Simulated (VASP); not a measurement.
# GaHSF₂: constrained RPA: how the levels kept from screening move one pair's Coulomb integrals

GaHSF₂, molecule in box, 5 atoms in the cell. PBE, constrained RPA for the effective Coulomb interaction; PAW potentials F_GW, Ga_d_GW, S_GW, H_GW (PBE set).

Room added around the molecule (Å): 8; Target states: HOMO and LUMO; Empty bands asked for: 403; Cutoff of the response function (eV): 80.

## Input

INCAR.step1:
```
ENCUT = 490
PREC = Accurate
ISMEAR = -1
SIGMA = 0.02
LASPH = T
EDIFF = 1E-7
GGA = PE
ALGO = Normal
NELM = 150
LWAVE = T
LCHARG = F
```

INCAR.step2, as INCAR.step1 but for:
```
- NELM = 150
+ NELM = 40
+ NELMIN = 12
+ NBANDS = 420
+ LOPTICS = T
```

INCAR.step3:
```
ENCUT = 490
PREC = Accurate
ISMEAR = -1
SIGMA = 0.02
LASPH = T
GGA = PE
ALGO = CRPA
NBANDS = 420
ENCUTGW = 80
PRECFOCK = Fast
LOCALIZED_BASIS = BLOCH
LWAVE = F
LCHARG = F
NTARGET_STATES = 17 18
```

INCAR.step4, as INCAR.step3 but for:
```
+ NCRPA_BANDS = 17 18
```

INCAR.step5 to INCAR.step6 change the same tag again: NCRPA_BANDS = 16 17 18 19, 15 16 17 18 19 20.

KPOINTS:
```
k-points
0
Gamma
  1 1 1
```

POSCAR:
```
GaHSF2
1.0
   11.1500000000      0.0000000000      0.0000000000
    0.0000000000     10.8100000000      0.0000000000
    0.0000000000      0.0000000000     11.1300000000
F Ga S H
2 1 1 1
Direct
    0.4457399100      0.3700462500      0.6407098000
    0.6414439400      0.4824329300      0.5025965800
    0.4878116500      0.4715356100      0.5274213900
    0.3585560600      0.5768270100      0.4246990100
    0.4459910300      0.6299537500      0.3592902000
```

Commands (each step's output is kept before the next begins):
```
cat potpaw_PBE.64/F_GW/POTCAR potpaw_PBE.64/Ga_d_GW/POTCAR potpaw_PBE.64/S_GW/POTCAR potpaw_PBE.64/H_GW/POTCAR > POTCAR
cp INCAR.step1 INCAR
mpirun -np 4 vasp_std > vasp.out
cp INCAR.step2 INCAR
mpirun -np 4 vasp_std > vasp.out
cp INCAR.step3 INCAR
mpirun -np 4 vasp_std > vasp.out
rm WFULL*.tmp
cp INCAR.step4 INCAR
mpirun -np 4 vasp_std > vasp.out
rm WFULL*.tmp
cp INCAR.step5 INCAR
mpirun -np 4 vasp_std > vasp.out
rm WFULL*.tmp
cp INCAR.step6 INCAR
mpirun -np 4 vasp_std > vasp.out
```

## Result

- Smallest screened Coulomb mean in the table (eV): 6.71
- Largest (eV): 6.85

The same integrals with different levels kept from screening:

| Transitions left out of the screening | Number of target states | Screened Coulomb mean (eV) | Screened exchange between states (eV) | Bare exchange between states (eV) |
|---|---|---|---|---|
| nothing | 2 | 6.71 | 0.15 | 0.22 |
| HOMO and LUMO (bands 17 to 18) | 2 | 6.72 | 0.17 | 0.22 |
| HOMO-1 to LUMO+1 (bands 16 to 19) | 2 | 6.85 | 0.17 | 0.22 |
| HOMO-2 to LUMO+2 (bands 15 to 20) | 2 | 6.85 | 0.17 | 0.22 |

Target levels:

| Band | Energy (eV) | Occupation |
|---|---|---|
| 17 | -6.97 | 1.00 |
| 18 | -2.49 | 0.00 |

VASP 6.6.1 took 292 s on 4 cores (AMD EPYC 7R13 (Zen 3)), a shared host.
